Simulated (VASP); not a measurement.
CdS (space group Fm-3m): computed properties

Computed with PBEsol GGA, VASP's PBE PAW potentials (set 64) (plane waves; VASP 6.6.1).

```yaml
space_group: Fm-3m (225)
cell: a = b = c = 5.397 Å, α = β = γ = 90.00°
volume_per_atom: 19.65 Å³/atom
band gap (over mesh and band path): 0.12 eV
smallest direct gap (over mesh and band path): 1.81 eV
hill_bulk_modulus: 85.8 GPa
hill_shear_modulus: 377 kbar
Poisson's ratio: 0.309
band_edge_character: indirect, L to X
density: 6.10 g/cm³
mean ε∞ (DFPT): 9.33
mean ε∞ (independent particles): 9.71
C11: 146 GPa
C12: 56.0 GPa
C44: 33.5 GPa
```

```yaml
crystal:
  lattice:
    - [0.00000, 2.69860, 2.69860]
    - [2.69860, 0.00000, 2.69860]
    - [2.69860, 2.69860, 0.00000]
  atoms:
    - { symbol: Cd, position: [0.00000, 0.00000, 0.00000] }
    - { symbol: S, position: [0.50000, 0.50000, 0.50000] }
```

The structure comes from a computed database's CdS entry (Fm-3m); how it stands against other phases isn't given here. It was relaxed first, which changed the volume by -6 %. Symmetry was kept, so distortions that lower it aren't found.
